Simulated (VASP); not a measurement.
# BiCl3 (Fm-3m) in VASP: notebook

Runs on BiCl3. Level: PBE. Tasks: single point, relaxation of cell and atoms.

Program: VASP 6.6.1. These are calculated values, not measurements. Logs are shortened: lines on timing, memory, paths and dates and some standing lists are left out, and cuts for length are marked.

### 1 The cell of the first run

It takes space group Fm-3m (No. 225, cubic). Conventional cell: a = 6.529 Å, b = 6.529 Å, c = 6.529 Å, α = 90.00°, β = 90.00°, γ = 90.00°. Within 3.7 Å of Bi (site symmetry m-3m) lie 14 Cl at 2.83 to 3.26 Å. Cl (site symmetry m-3m) has 8 Cl at 2.83 Å and 6 Bi at 3.26 Å within 3.7 Å. Within 3.7 Å of Cl (site symmetry -43m) lie 4 Bi at 2.83 Å and 10 Cl at 2.83 to 3.26 Å.

The cell was generated, and may not be a known phase.

### 2 Single point, PBE

The input, INCAR:

```
SYSTEM = BiCl3
  ALGO = Normal
  EDIFF = 1E-6
  ENCUT = 500
  GGA = PE
  GGA_COMPAT = .False.
  ISIF = 2
  ISMEAR = 0
  LASPH = .True.
  LCHARG = .False.
  LREAL = .False.
  LWAVE = .False.
  NBANDS = 26
  NELM = 120
  PREC = Accurate
  SIGMA = 0.1
```

The input, KPOINTS:

```
k-points
0
Gamma
  4 4 4
  0 0 0
```

The input, POSCAR:

```
BiCl3
1.0
    0.0000000000      3.2647115900      3.2647115900
    3.2647115900      0.0000000000      3.2647115900
    3.2647115900      3.2647115900      0.0000000000
Bi Cl
1 3
Direct
    0.0000000000      0.0000000000      0.0000000000
    0.5000000000      0.5000000000      0.5000000000
    0.2500000000      0.2500000000      0.2500000000
    0.7500000000      0.7500000000      0.7500000000
```

Potentials or basis: VASP PAW PBE potentials, release 64 (Bi_d, Cl).

Launch:

```
cat potpaw_PBE.64/Bi_d/POTCAR potpaw_PBE.64/Cl/POTCAR > POTCAR
mpirun -np 1 vasp_std > vasp.out
```

OUTCAR:

```text
SYSTEM = BiCl3
   EDIFF = 1E-6
   ENCUT = 500
   GGA = PE
   ISIF = 2
   ISMEAR = 0
   LASPH = .True.
   LREAL = .False.
   NELM = 120
   PREC = Accurate

 ion  position               nearest neighbor table
   1  0.000  0.000  0.000-   4 2.83   4 2.83   4 2.83   3 2.83   4 2.83   3 2.83   3 2.83   3 2.83
                             2 3.26   2 3.26   2 3.26   2 3.26   2 3.26   2 3.26
   2  0.500  0.500  0.500-   1 3.26   1 3.26   1 3.26   1 3.26   1 3.26   1 3.26
   3  0.250  0.250  0.250-   1 2.83   1 2.83   1 2.83   1 2.83
   4  0.750  0.750  0.750-   1 2.83   1 2.83   1 2.83   1 2.83

  LATTYP: Found a face centered cubic cell.
 ALAT       =     6.5294231800

  Lattice vectors:

 A1 = (   0.0000000000,   3.2647115900,   3.2647115900)
 A2 = (   3.2647115900,   0.0000000000,   3.2647115900)
 A3 = (   3.2647115900,   3.2647115900,   0.0000000000)

Analysis of symmetry for initial positions (statically):
=====================================================================
 Subroutine PRICEL returns:
 Original cell was already a primitive cell.

 Routine SETGRP: Setting up the symmetry group for a
 face centered cubic supercell.

 Subroutine GETGRP returns: Found 48 space group operations
 (whereof 48 operations were pure point group operations)
 out of a pool of 48 trial point group operations.

The static configuration has the point symmetry O_h .

Analysis of symmetry for dynamics (positions and initial velocities):
=====================================================================
 Subroutine PRICEL returns:
 Original cell was already a primitive cell.

 Routine SETGRP: Setting up the symmetry group for a
 face centered cubic supercell.

 Subroutine GETGRP returns: Found 48 space group operations
 (whereof 48 operations were pure point group operations)
 out of a pool of 48 trial point group operations.

The dynamic configuration has the point symmetry O_h .

 Subroutine INISYM returns: Found 48 space group operations
 (whereof 48 operations are pure point group operations),
 and found     1 'primitive' translations

----------------------------------------------------------------------------------------

                                     Primitive cell

  volume of cell :      69.5928

  direct lattice vectors                    reciprocal lattice vectors
     0.000000000  3.264711590  3.264711590    -0.153152885  0.153152885  0.153152885
     3.264711590  0.000000000  3.264711590     0.153152885 -0.153152885  0.153152885
     3.264711590  3.264711590  0.000000000     0.153152885  0.153152885 -0.153152885

  length of vectors
     4.616999408  4.616999408  4.616999408     0.265268579  0.265268579  0.265268579

  position of ions in fractional coordinates (direct lattice)
     0.000000000  0.000000000  0.000000000
     0.500000000  0.500000000  0.500000000
     0.250000000  0.250000000  0.250000000
     0.750000000  0.750000000  0.750000000

  ion indices of the primitive-cell ions
   primitive index   ion index
                 1           1
                 2           2
                 3           3
                 4           4

----------------------------------------------------------------------------------------

 KPOINTS: k-points

Automatic generation of k-mesh.
 Grid dimensions read from file:
 generate k-points for:    4    4    4

 Generating k-lattice:

  Cartesian coordinates                     Fractional coordinates (reciprocal lattice)
    -0.038288221  0.038288221  0.038288221     0.250000000  0.000000000  0.000000000
     0.038288221 -0.038288221  0.038288221     0.000000000  0.250000000  0.000000000
     0.038288221  0.038288221 -0.038288221     0.000000000  0.000000000  0.250000000

  Length of vectors
     0.066317145  0.066317145  0.066317145

  Shift w.r.t. Gamma in fractional coordinates (k-lattice)
     0.000000000  0.000000000  0.000000000

 Subroutine IBZKPT returns following result:
 ===========================================

 Found      8 irreducible k-points:

 Following reciprocal coordinates:
            Coordinates               Weight
  0.000000  0.000000  0.000000      1.000000
  0.250000  0.000000  0.000000      8.000000
  0.500000  0.000000  0.000000      4.000000
  0.250000  0.250000  0.000000      6.000000
  0.500000  0.250000  0.000000     24.000000
 -0.250000  0.250000  0.000000     12.000000
  0.500000  0.500000  0.000000      3.000000
 -0.250000  0.500000  0.250000      6.000000
   k-points           NKPTS =      8   k-points in BZ     NKDIM =      8   number of bands    NBANDS=     26
   number of dos      NEDOS =    301   number of ions     NIONS =      4
   total plane-waves  NPLWV =  46656
   dimension x,y,z NGX =    36 NGY =   36 NGZ =   36
   dimension x,y,z NGXF=    72 NGYF=   72 NGZF=   72
   ions per type =               1   3
   NGX,Y,Z   is equivalent  to a cutoff of  12.96, 12.96, 12.96 a.u.
   NGXF,Y,Z  is equivalent  to a cutoff of  25.93, 25.93, 25.93 a.u.
 SYSTEM =  BiCl3
   PREC   = accura    normal or accurate (medium, high low for compatibility)
   ISTART =      0    job   : 0-new  1-cont  2-samecut
   ICHARG =      2    charge: 1-file 2-atom 10-const
   ISPIN  =      1    spin polarized calculation?
   LNONCOLLINEAR =      F non collinear calculations
   LSORBIT =      F    spin-orbit coupling
   LASPH  =      T    aspherical Exc in radial PAW
   ENCUT  =  500.0 eV  36.75 Ry    6.06 a.u.   8.42  8.42  8.42*2*pi/ulx,y,z
   NELM   =    120;   NELMIN=  2; NELMDL= -5     # of ELM steps
   EDIFF  = 0.1E-05   stopping-criterion for ELM
   LREAL  =      F    real-space projection
   EDIFFG = 0.1E-04   stopping-criterion for IOM
   NSW    =      0    number of steps for IOM
   IBRION =     -1    ionic relax: 0-MD 1-quasi-New 2-CG
   NFREE  =      0    steps in history (QN), initial steepest desc. (CG)
   ISIF   =      2    stress and relaxation
   ISYM   =      2    0-nonsym 1-usesym 2-fastsym
   POTIM  = 0.5000    time-step for ionic-motion
   TEBEG  =    0.0;   TEEND  =   0.0 temperature during run
   PSTRESS=    0.0 pullay stress
   NELECT =      36.0000    total number of electrons
   NUPDOWN=      -1.0000    fix difference up-down
   EMIN   =  10.00;   EMAX   =-10.00  energy-range for DOS
   EFERMI =   0.00;   METHOD = LEGACY
   ISMEAR =     0;   SIGMA  =   0.10  broadening in eV -4-tet -1-fermi 0-gaus
   EFERMI_NEDOS =   21; number of points for ismear=-14 and -15
   IALGO  =     38    algorithm
   IMIX   =      4    mixing-type and parameters
     AMIX     =   0.40;   BMIX     =  1.00
     AMIX_MAG =   1.60;   BMIX_MAG =  1.00
  volume/ion in A,a.u.               =      17.40       117.41
  Fermi-wavevector in a.u.,A,eV,Ry     =   1.314178  2.483436 23.498128  1.727064
  Thomas-Fermi vector in A             =   2.444449
   LORBIT       =      0    0 simple, 1 ext, 2 COOP (PROOUT), +10 PAW based schemes
   GGA     = PE    functional components
   LHFCALC =     F    Hartree Fock is set to
   AEXX    =    0.0000 exact exchange contribution
   IVDW    =     0    specifies the selected vdW correction
   LEPSILON=     F    determine dielectric tensor
   LRPA    =     F    only Hartree local field effects (RPA)
 non-spin polarized calculation
 Gauss-broadening in eV      SIGMA  =   0.10
  energy-cutoff  :      500.00
  volume of cell :       69.59
 maximum number of plane-waves:      1807
 NGX is ok and might be reduce to    36
   NGX = 17   NGY = 17   NGZ = 17

 number of electron      35.9999996 magnetization

 Free energy of the ion-electron system (eV)
  ---------------------------------------------------
  ext. energy  EPLUGINS =         0.00000000
  ---------------------------------------------------
  free energy    TOTEN  =       -10.16179770 eV

  energy without entropy =      -10.16179770  energy(sigma->0) =      -10.16179770

 E-fermi :   8.6739     XC(G=0): -11.2643

 val. band max:        8.1296079575   @ k =  -0.2500   0.5000   0.2500
 cond. band min:       9.5309432159   @ k =   0.2500   0.2500   0.0000
 fundamental gap:      1.4013352584
 Fermi energy:         8.6738663040

 k-point     1 :       0.0000    0.0000    0.0000
  band No.  band energies     occupation
      1     -15.3207      2.00000
      2     -15.3207      2.00000
      3     -15.3207      2.00000
      4     -15.3008      2.00000
      5     -15.3008      2.00000
      6      -9.5408      2.00000
[... 18 lines left out ...]
     25      21.3764      0.00000
     26      21.3764      0.00000

 k-point     2 :       0.2500    0.0000    0.0000
  band No.  band energies     occupation
      1     -15.3280      2.00000
      2     -15.3174      2.00000
      3     -15.3174      2.00000
      4     -15.3005      2.00000
      5     -15.3005      2.00000
      6      -9.0736      2.00000
[... 18 lines left out ...]
     25      20.1738      0.00000
     26      20.1739      0.00000

 k-point     3 :       0.5000    0.0000    0.0000
  band No.  band energies     occupation
      1     -15.3357      2.00000
      2     -15.3155      2.00000
      3     -15.3155      2.00000
      4     -15.2989      2.00000
      5     -15.2989      2.00000
      6      -7.9857      2.00000
[... 18 lines left out ...]
     25      18.7752      0.00000
     26      18.7752      0.00000

 k-point     4 :       0.2500    0.2500    0.0000
  band No.  band energies     occupation
      1     -15.3344      2.00000
      2     -15.3135      2.00000
      3     -15.3135      2.00000
      4     -15.3045      2.00000
      5     -15.2984      2.00000
      6      -8.9302      2.00000
[... 18 lines left out ...]
     25      20.3013      0.00000
     26      20.3167      0.00000

 k-point     5 :       0.5000    0.2500    0.0000
  band No.  band energies     occupation
      1     -15.3361      2.00000
      2     -15.3162      2.00000
      3     -15.3104      2.00000
      4     -15.3048      2.00000
      5     -15.2980      2.00000
      6      -8.0390      2.00000
[... 18 lines left out ...]
     25      18.8646      0.00000
     26      19.0227      0.00000

 k-point     6 :      -0.2500    0.2500    0.0000
  band No.  band energies     occupation
      1     -15.3279      2.00000
      2     -15.3218      2.00000
      3     -15.3131      2.00000
      4     -15.3013      2.00000
      5     -15.3009      2.00000
      6      -8.3709      2.00000
[... 18 lines left out ...]
     25      18.2878      0.00000
     26      18.4724      0.00000

 k-point     7 :       0.5000    0.5000    0.0000
  band No.  band energies     occupation
      1     -15.3483      2.00000
      2     -15.3095      2.00000
      3     -15.3061      2.00000
      4     -15.3061      2.00000
      5     -15.2960      2.00000
      6      -7.8647      2.00000
[... 18 lines left out ...]
     25      17.4742      0.00000
     26      17.9279      0.00000

 k-point     8 :      -0.2500    0.5000    0.2500
  band No.  band energies     occupation
      1     -15.3276      2.00000
      2     -15.3276      2.00000
      3     -15.3061      2.00000
      4     -15.3061      2.00000
      5     -15.2988      2.00000
      6      -7.4841      2.00000
[... 18 lines left out ...]
     25      18.5010      0.00000
     26      18.7757      0.00000

------------------------ aborting loop because EDIFF is reached ----------------------------------------

  FORCE on cell =-STRESS in cart. coord.  units (eV):
  Direction    XX          YY          ZZ          XY          YZ          ZX
  --------------------------------------------------------------------------------------
  -------------------------------------------------------------------------------------
  Total       10.1842024     10.1842024     10.1842024      0.0000000      0.0000000     -0.0000000
  in kB      234.4623680    234.4623680    234.4623680      0.0000000      0.0000000     -0.0000000
  external PRESSURE =     234.4623680 kB  Pullay stress =       0.0000000 kB

 VOLUME and BASIS-vectors are now :
 -----------------------------------------------------------------------------
  energy-cutoff  :      500.00
  volume of cell :       69.59
      direct lattice vectors                 reciprocal lattice vectors
     0.000000000  3.264711590  3.264711590    -0.153152885  0.153152885  0.153152885
     3.264711590  0.000000000  3.264711590     0.153152885 -0.153152885  0.153152885
     3.264711590  3.264711590  0.000000000     0.153152885  0.153152885 -0.153152885

 POSITION                                       TOTAL-FORCE (eV/Angst)
 -----------------------------------------------------------------------------------
      0.00000      0.00000      0.00000        -0.000000     -0.000000     -0.000000
      3.26471      3.26471      3.26471        -0.000000     -0.000000     -0.000000
      1.63236      1.63236      1.63236         0.000000      0.000000      0.000000
      4.89707      4.89707      4.89707         0.000000     -0.000000     -0.000000
 -----------------------------------------------------------------------------------
    total drift:                               -0.000000      0.000000      0.000000

  FREE ENERGIE OF THE ION-ELECTRON SYSTEM (eV)
  ---------------------------------------------------
  free  energy   TOTEN  =       -10.1617977029 eV

  energy  without entropy=      -10.1617977029  energy(sigma->0) =      -10.16179770
```

Wall time 31 s (1 thread of Intel Xeon 8259CL, shared host); peak memory 0.2 GiB.

What came out:

* Free energy: -10.1618 eV
* Pressure: 23.4 GPa
* Band gap on the k mesh: 1.40 eV (least direct gap 2.41 eV)

Caveat: the cell stands under pressure; spin-orbit coupling is left out, which moves the levels of the heavy elements. A k mesh can miss the band edges.

### 3 Single point, PBE

This run uses another cell than the first one, of 21.87 Å³/atom.

INCAR is that of step 2.

KPOINTS is that of step 2.

The input, POSCAR:

```
BiCl3
1.0
    0.0000000000      3.5236089690      3.5236089690
    3.5236089690      0.0000000000      3.5236089690
    3.5236089690      3.5236089690      0.0000000000
Bi Cl
1 3
Direct
    0.0000000000      0.0000000000      0.0000000000
    0.5000000000      0.5000000000      0.5000000000
    0.2500000000      0.2500000000      0.2500000000
    0.7500000000      0.7500000000      0.7500000000
```

Potentials or basis: VASP PAW PBE potentials, release 64 (Bi_d, Cl).

Launch:

```
cat potpaw_PBE.64/Bi_d/POTCAR potpaw_PBE.64/Cl/POTCAR > POTCAR
mpirun -np 1 vasp_std > vasp.out
```

It took 31 s on 1 thread of Intel Xeon 8259CL, shared host; peak memory 0.2 GiB.

Results (log left out):

```yaml
Free_energy: -11.2446 eV
Pressure: 0.2 GPa
Band_gap_on_the_k_mesh: 1.01 eV (least direct gap 1.57 eV)
```

Levels at points of the mesh, in eV from the valence-band top:
| k point | band 16 | band 17 | band 18 | band 19 | band 20 | band 21 |
| --- | --- | --- | --- | --- | --- | --- |
| (0.00, 0.00, 0.00) | -2.02 | -2.02 | -2.02 | 2.62 | 2.62 | 2.62 |
| (0.50, 0.00, 0.00) | -0.40 | -0.40 | -0.27 | 1.95 | 1.95 | 2.38 |
| (0.50, 0.50, 0.00) | -1.70 | -0.23 | -0.23 | 1.95 | 2.92 | 2.92 |

Caveat: spin-orbit coupling is left out, which moves the levels of the heavy elements. A k mesh can miss the band edges.

### 4 Relaxation of cell and atoms, PBE

The input, INCAR:

```
PREC = Accurate
ENCUT = 500
EDIFF = 1E-7
ISMEAR = 0
SIGMA = 0.1
LREAL = F
LASPH = T
NELM = 120
ALGO = Normal
ISIF = 3
LWAVE = F
LCHARG = F
GGA = PE
IBRION = 2
NSW = 90
EDIFFG = -0.04
GGA_COMPAT = F
NELMIN = 4
```

The input, KPOINTS:

```
Automatic mesh
0
Gamma
  4 4 4
```

The input, POSCAR:

```
BiCl3
1.0
    0.0000000000      3.2647115900      3.2647115900
    3.2647115900      0.0000000000      3.2647115900
    3.2647115900      3.2647115900      0.0000000000
Bi Cl
1 3
Direct
    0.0000000000      0.0000000000      0.0000000000
    0.5000000000      0.5000000000      0.5000000000
    0.2500000000      0.2500000000      0.2500000000
    0.7500000000      0.7500000000      0.7500000000
```

Launch:

```
cat potpaw_PBE.64/Bi_d/POTCAR potpaw_PBE.64/Cl/POTCAR > POTCAR
mpirun -np 1 vasp_std > vasp.out
```

Run time: 75 s. Hardware: 1 thread of Intel Xeon 8259CL, shared host; peak memory 0.21 GiB.

The run converged. Its results:

- Free energy: -11.2312 eV
- Relaxed volume: 21.88 Å³/atom
- Relaxed cell: a = 4.984 Å, b = 4.984 Å, c = 4.984 Å, α = 60.00°, β = 60.00°, γ = 60.00°
- Space group after relaxing (to 0.1 Å): Fm-3m (No. 225)
- Energy gained by relaxing: 267.4 meV/atom
- Ionic steps: 3
- Pressure after relaxing: 0.2 GPa
- Band gap on the k mesh: 1.01 eV (least direct gap 1.57 eV)

The path:
| step | energy change (eV) | largest force (eV/Å) | pressure (GPa) | volume (Å³) |
| --- | --- | --- | --- | --- |
| 1 | 0.0000 | 0.0000 | 23.46 | 69.59 |
| 2 | -0.8770 | 0.0000 | -5.12 | 98.53 |
| 3 | -1.0695 | 0.0000 | 0.16 | 87.54 |

Final structure:
```xyz
4
Lattice="0.0000 3.5241 3.5241 3.5241 0.0000 3.5241 3.5241 3.5241 0.0000" Properties=species:S:1:pos:R:3 pbc="T T T"
Bi    0.0000    0.0000    0.0000
Cl    3.5241    3.5241    3.5241
Cl    1.7621    1.7621    1.7621
Cl    5.2862    5.2862    5.2862
```

Levels at points of the mesh, in eV from the valence-band top:
| k point | band 16 | band 17 | band 18 | band 19 | band 20 | band 21 |
| --- | --- | --- | --- | --- | --- | --- |
| (0.00, 0.00, 0.00) | -2.01 | -2.01 | -2.01 | 2.62 | 2.62 | 2.62 |
| (0.50, 0.00, 0.00) | -0.40 | -0.40 | -0.27 | 1.95 | 1.95 | 2.38 |
| (0.50, 0.50, 0.00) | -1.70 | -0.23 | -0.23 | 1.95 | 2.91 | 2.91 |

Caveat: the volume moved by over 15 % at a fixed basis, so the end points are rough; spin-orbit coupling is left out, which moves the levels of the heavy elements. A k mesh can miss the band edges.

### 5 Overview

| task | cell | gap on the mesh (eV) | pressure (GPa) |
| --- | --- | --- | --- |
| single point | a = 4.617 Å, angles 60.0°, 4 atoms | 1.40 | 23.4 |
| single point | a = 4.983 Å, angles 60.0°, 4 atoms | 1.01 | 0.2 |
| relaxation of cell and atoms | relaxed from a = 4.617 Å, angles 60.0°, 4 atoms | 1.01 | 0.2 |

Alike in all rows: level PBE; potentials or basis VASP PAW PBE potentials, release 64 (Bi_d, Cl); no spin polarisation; k mesh 4 × 4 × 4; cutoff (eV) 500; smearing gaussian 0.1 eV.

Caveats: spin-orbit coupling is left out, which moves the levels of the heavy elements; the cell stands under pressure (at least some runs); the volume moved by over 15 % at a fixed basis, so the end points are rough (at least some runs).

Total energies depend on the potentials used, so only differences within one code and one set of settings carry meaning.
